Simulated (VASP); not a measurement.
# Al12As11O (a cell with a defect) in VASP: single point with HSE06

Aim: the single point of Al12As11O (a cell with a defect) with HSE06.

Everything below comes from runs of VASP 6.6.1. Logs are shortened: lines on timing, memory, paths and dates and some standing lists are left out, and cuts for length are marked.

**1. The cell of the first run**

The cell holds a defect, 24 atoms: a = 8.024 Å, b = 8.024 Å, c = 12.037 Å, α = 60.00°, β = 60.00°, γ = 60.00°.

**2. Single point, HSE06, collinear spin**

The input, POSCAR:

```
Al12As11O
1.0
    0.0000000000      5.6740990000      5.6740990000
    5.6740990000      0.0000000000      5.6740990000
    8.5111480000      8.5111480000      0.0000000000
Al As O
12 11 1
Direct
    0.9990200000      0.0020640000      0.9993920000
    0.9886910000      0.0071420000      0.6680700000
    0.5110100000      0.5230130000      0.3515270000
    0.9896900000      0.0065930000      0.3323060000
    0.5109190000      0.4883350000      0.0051080000
    0.4938990000      0.5302920000      0.6272610000
    0.0028430000      0.5007250000      0.9971840000
    0.5076840000      0.9370950000      0.3543570000
    0.9886170000      0.5030600000      0.6676150000
    0.5029740000      0.0096080000      0.9918220000
    0.0620360000      0.4834830000      0.3208730000
    0.5017500000      0.9948930000      0.6642660000
    0.1259500000      0.1256910000      0.0828650000
    0.1224310000      0.1269380000      0.7507350000
    0.1300120000      0.1148790000      0.4189940000
    0.6268580000      0.6305440000      0.0916900000
    0.6130710000      0.6163410000      0.7444830000
    0.1347110000      0.6263820000      0.0778680000
    0.6141270000      0.1301680000      0.4147750000
    0.1193450000      0.6307540000      0.7474060000
    0.6233490000      0.1053530000      0.0984280000
    0.1335870000      0.6314510000      0.4186820000
    0.6146590000      0.1480480000      0.7381680000
    0.5407240000      0.6486090000      0.4383060000
```

The input, INCAR.step1:

```
PREC     = Accurate       # precision mode
ENCUT    = 520            # plane-wave cutoff, eV
EDIFF    = 1E-5           # SCF threshold, eV
ISMEAR   = -1             # smearing method
SIGMA    = 0.05           # smearing width, eV
LREAL    = False          # projectors in reciprocal space
LASPH    = True           # aspherical terms in the spheres
NELM     = 200            # most SCF steps
ALGO     = Normal         # electronic algorithm
ISIF     = 2              # what is computed and relaxed
LWAVE    = True           # write WAVECAR
LCHARG   = False          # write CHGCAR
ISPIN    = 2              # spin polarisation
MAGMOM   = 0 0 0.2 0 0 0.2 0 0.2 0 0 0.2 0 0 0 0 0 0 0 0 0 0 0 0 0.2 # initial moments
LORBIT   = 11             # projections on sites
NBANDS   = 70             # bands
GGA      = PE             # functional
ISYM     = 0            
GGA_COMPAT= False
```

The input, INCAR.step2:

```
PREC     = Accurate       # precision mode
ENCUT    = 520            # plane-wave cutoff, eV
EDIFF    = 1E-6           # SCF threshold, eV
ISMEAR   = -1             # smearing method
SIGMA    = 0.05           # smearing width, eV
LREAL    = False          # projectors in reciprocal space
LASPH    = True           # aspherical terms in the spheres
NELM     = 200            # most SCF steps
ALGO     = Normal         # electronic algorithm
ISIF     = 2              # what is computed and relaxed
LWAVE    = False          # write WAVECAR
LCHARG   = False          # write CHGCAR
ISPIN    = 2              # spin polarisation
MAGMOM   = 0 0 0.2 0 0 0.2 0 0.2 0 0 0.2 0 0 0 0 0 0 0 0 0 0 0 0 0.2 # initial moments
LORBIT   = 11             # projections on sites
GGA      = PE             # functional
LHFCALC  = True           # exact exchange
HFSCREEN = 0.2079         # screening, 1/A
PRECFOCK = Fast         
NBANDS   = 70             # bands
ISTART   = 1            
ISYM     = 0            
GGA_COMPAT= False
```

The input, KPOINTS:

```
Automatic mesh
0
Gamma
  1 1 1
  0.25 0.25 0.25
```

Potentials or basis: VASP PAW PBE potentials, release 64 (Al, As, O).

Launch:

```
$ cat potpaw_PBE.64/Al/POTCAR potpaw_PBE.64/As/POTCAR potpaw_PBE.64/O/POTCAR > POTCAR
$ cp INCAR.step1 INCAR
$ mpirun -np 1 vasp_std > vasp.out
$ cp INCAR.step2 INCAR
$ mpirun -np 1 vasp_std > vasp.out
```

OUTCAR:

```text
PREC = Accurate
   ENCUT = 520
   EDIFF = 1E-6
   ISMEAR = -1
   LREAL = False
   LASPH = True
   NELM = 200
   ISIF = 2
   ISPIN = 2
   LORBIT = 11
   GGA = PE
   LHFCALC = True
   HFSCREEN = 0.2079
   PRECFOCK = Fast
   ISTART = 1
   ISYM = 0

 ion  position               nearest neighbor table
   1  0.999  0.002  0.999-  14 2.44  13 2.46  18 2.46  21 2.47
   2  0.989  0.007  0.668-  15 2.45  23 2.45  20 2.47  14 2.47
   3  0.511  0.523  0.352-  24 1.93  22 2.49  16 2.57  19 2.61   6 3.28   8 3.33
   4  0.990  0.007  0.332-  13 2.45  19 2.46  22 2.46  15 2.48
   5  0.511  0.488  0.005-  18 2.47  21 2.51  16 2.54  17 2.57
   6  0.494  0.530  0.627-  24 1.89  20 2.48  23 2.52  17 2.52   8 3.28   3 3.28
   7  0.003  0.501  0.997-  20 2.46  13 2.46  16 2.47  18 2.48
   8  0.508  0.937  0.354-  24 1.94  15 2.50  21 2.53  19 2.59   6 3.28   3 3.33
   9  0.989  0.503  0.668-  22 2.45  14 2.47  17 2.47  20 2.48
  10  0.503  0.010  0.992-  13 2.47  21 2.48  16 2.49  23 2.50
  11  0.062  0.483  0.321-  18 2.41  22 2.43  15 2.45
  12  0.502  0.995  0.664-  19 2.45  23 2.48  17 2.48  14 2.49
  13  0.126  0.126  0.083-   4 2.45   7 2.46   1 2.46  10 2.47
  14  0.122  0.127  0.751-   1 2.44   9 2.47   2 2.47  12 2.49
  15  0.130  0.115  0.419-  11 2.45   2 2.45   4 2.48   8 2.50
  16  0.627  0.631  0.092-   7 2.47  10 2.49   5 2.54   3 2.57
  17  0.613  0.616  0.744-   9 2.47  12 2.48   6 2.52   5 2.57
  18  0.135  0.626  0.078-  11 2.41   1 2.46   5 2.47   7 2.48
  19  0.614  0.130  0.415-  12 2.45   4 2.46   8 2.59   3 2.61
  20  0.119  0.631  0.747-   7 2.46   2 2.47   9 2.48   6 2.48
  21  0.623  0.105  0.098-   1 2.47  10 2.48   5 2.51   8 2.53
  22  0.134  0.631  0.419-  11 2.43   9 2.45   4 2.46   3 2.49
  23  0.615  0.148  0.738-   2 2.45  12 2.48  10 2.50   6 2.52
  24  0.541  0.649  0.438-   6 1.89   3 1.93   8 1.94

IMPORTANT INFORMATION: All symmetrisations will be switched off!
NOSYMM: (Re-)initialisation of all symmetry stuff for point group C_1.

----------------------------------------------------------------------------------------

                                     Primitive cell

  volume of cell :     548.0396

  direct lattice vectors                    reciprocal lattice vectors
     0.000000000  5.674099000  5.674099000    -0.088119717  0.088119717  0.088119717
     5.674099000  0.000000000  5.674099000     0.088119717 -0.088119717  0.088119717
     8.511148000  8.511148000  0.000000000     0.058746482  0.058746482 -0.058746482

  length of vectors
     8.024387760  8.024387760 12.036580933     0.152627828  0.152627828  0.101751891

  position of ions in fractional coordinates (direct lattice)
     0.999020000  0.002064000  0.999392000
     0.988691000  0.007142000  0.668070000
[... 149 lines left out ...]
  free energy    TOTEN  =      -131.81126047 eV

  energy without entropy =     -131.81104774  energy(sigma->0) =     -131.81115411

 E-fermi :   4.2840     XC(G=0):  -7.4591

 val. band max:        3.8643585613   @ k =   0.2500   0.2500   0.2500
 cond. band min:       4.7036177563   @ k =   0.2500   0.2500   0.2500
 fundamental gap:      0.8392591951
 Fermi energy:         4.2839881492

 spin component 1

 k-point     1 :       0.2500    0.2500    0.2500
  band No.  band energies     occupation
      1     -18.4161      1.00000
      2      -9.4808      1.00000
      3      -8.5976      1.00000
      4      -8.5496      1.00000
      5      -8.4424      1.00000
      6      -8.1683      1.00000
[... 52 lines left out ...]
     59       7.1615      0.00000
     60       7.2411      0.00000
 Fermi energy:         4.2839881492

 spin component 2

 k-point     1 :       0.2500    0.2500    0.2500
  band No.  band energies     occupation
      1     -18.2305      1.00000
      2      -9.4577      1.00000
      3      -8.5814      1.00000
      4      -8.5262      1.00000
      5      -8.4272      1.00000
      6      -8.1528      1.00000
[... 52 lines left out ...]
     59       7.2408      0.00000
     60       7.3386      0.00000
 [bands above 60 left out]

------------------------ aborting loop because EDIFF is reached ----------------------------------------

  FORCE on cell =-STRESS in cart. coord.  units (eV):
  Direction    XX          YY          ZZ          XY          YZ          ZX
  --------------------------------------------------------------------------------------
  -------------------------------------------------------------------------------------
  Total       -3.3397981     -4.5795978    -12.9323631    -13.7160231      4.4232353     -2.2187663
  in kB       -9.7637993    -13.3883162    -37.8073743    -40.0983808     12.9311953     -6.4864965
  external PRESSURE =     -20.3198299 kB  Pullay stress =       0.0000000 kB

 VOLUME and BASIS-vectors are now :
 -----------------------------------------------------------------------------
  energy-cutoff  :      520.00
  volume of cell :      548.04
      direct lattice vectors                 reciprocal lattice vectors
     0.000000000  5.674099000  5.674099000    -0.088119717  0.088119717  0.088119717
     5.674099000  0.000000000  5.674099000     0.088119717 -0.088119717  0.088119717
     8.511148000  8.511148000  0.000000000     0.058746482  0.058746482 -0.058746482

 POSITION                                       TOTAL-FORCE (eV/Angst)
 -----------------------------------------------------------------------------------
      8.51768     14.17451      5.68025         0.014297      0.021784     -0.019242
      5.72657     11.29597      5.65046        -0.002717     -0.000382      0.011216
      5.95953      5.89142      5.86715         0.051715     -0.055037     -0.049277
      2.86571      8.44390      5.65301         0.012080      0.017534      0.001589
      2.81434      2.94248      5.66987         0.026737     -0.015846     -0.076725
      8.34764      8.14114      5.81136         0.010911      0.009256     -0.008377
[... 16 lines left out ...]
      7.12270      9.77029      4.32768        -0.081587      0.017040     -0.009611
      7.41076      6.79861      6.74839         0.019288     -0.051893     -0.064410
 -----------------------------------------------------------------------------------
    total drift:                                0.000420      0.000108      0.000399

  FREE ENERGIE OF THE ION-ELECTRON SYSTEM (eV)
  ---------------------------------------------------
  free  energy   TOTEN  =      -131.8112604734 eV

  energy  without entropy=     -131.8110477399  energy(sigma->0) =     -131.81115411

 total charge

# of ion       s       p       d       tot
------------------------------------------
    1        0.454   0.379   0.000   0.834
    2        0.453   0.381   0.000   0.834
    3        0.447   0.321   0.000   0.769
    4        0.453   0.379   0.000   0.832
    5        0.466   0.343   0.000   0.809
    6        0.426   0.350   0.000   0.776
[... 16 lines left out ...]
   23        1.203   1.701   0.025   2.929
   24        1.571   3.516   0.000   5.087
--------------------------------------------------
tot         20.295  26.544   0.276  47.116

 magnetization (x)

# of ion       s       p       d       tot
------------------------------------------
    1        0.001  -0.000   0.000   0.000
    2        0.001   0.000   0.000   0.001
    3        0.053   0.009   0.000   0.062
    4       -0.000  -0.000   0.000  -0.000
    5        0.018   0.002   0.000   0.020
    6        0.006   0.007   0.000   0.013
[... 16 lines left out ...]
   23        0.001   0.001   0.001   0.002
   24        0.026   0.033   0.000   0.059
--------------------------------------------------
tot          0.189   0.104   0.014   0.307
```

Run time: 30 min. Hardware: 1 thread of Intel Xeon 8259CL, shared host; peak memory 1.2 GiB.

Results:

```
Free energy                                           : -131.8113 eV
Pressure                                              : -2.0 GPa
Largest force                                         : 0.114 eV/Å
Net moment                                            : 1.00 μB per cell
Site moments                                          : Al +0.00, +0.06, -0.00, +0.02, +0.01, +0.04 (each value once); As +0.00, -0.01, +0.01, +0.02 (each value once); O +0.06 μB
Valence electrons inside the program's atomic spheres : Al 0.83, 0.77, 0.81, 0.78, 0.82, 0.84 (each value once); As 2.96, 2.95, 2.93, 2.90, 2.91, 2.92 (each value once); O 5.09
```

Forces on the atoms (eV/Å):
```
Al   0.014  0.022 -0.019
Al  -0.003  0.000  0.011
Al   0.052 -0.055 -0.049
Al   0.012  0.018  0.002
Al   0.027 -0.016 -0.077
Al   0.011  0.009 -0.008
Al   0.013  0.042 -0.007
Al   0.027 -0.031 -0.029
Al  -0.012  0.002 -0.005
Al   0.050  0.021 -0.019
Al  -0.030  0.057 -0.012
Al   0.015 -0.012  0.001
As  -0.003 -0.022  0.015
As  -0.020 -0.019 -0.017
As   0.011 -0.007  0.024
As  -0.053 -0.029  0.040
As   0.013 -0.002  0.113
As   0.002  0.035  0.013
As   0.017  0.104  0.029
As   0.005 -0.060  0.011
As  -0.048 -0.034  0.054
As  -0.037  0.013  0.004
As  -0.082  0.017 -0.010
O    0.019 -0.052 -0.064
```

Caveat: the k points lie up to 0.96 Å⁻¹ apart; the PAW data sets were made with another functional, which shifts forces and pressure a little.
